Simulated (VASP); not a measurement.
Consider the following.

```xyz
2
Lattice="2.8379 0.0000 0.0000 0.0000 2.8379 0.0000 0.0000 0.0000 3.7207" Properties=species:S:1:pos:R:3 pbc="T T T"
Cu     0.0000     0.0000     0.0000
Au     1.4190     1.4440     1.8604
```

Method: PBE GGA, VASP's PBE PAW potentials (set 64) (plane waves; VASP). Settings: 480 eV cut-off, 12×12×10 Γ-centred mesh, first-order Methfessel-Paxton smearing of 0.10 eV, potentials Cu Au.

Question: Give the force on each atom (eV/Å).

Answer: 
```
atom     Fx      Fy     Fz
----  -----  ------  -----
Cu1   0.000   0.077  0.000
Au2   0.000  -0.077  0.000
```

Question: Give the stress tensor in GPa (positive for a compressed cell).

Answer: 
```
 0.97   0.00   0.00
 0.00   0.94   0.00
 0.00   0.00  -1.14
```
The pressure is its mean diagonal, 0.26 GPa.

The compound is CuAu in the L1_0 structure. This cell was strained or had an atom moved on purpose.
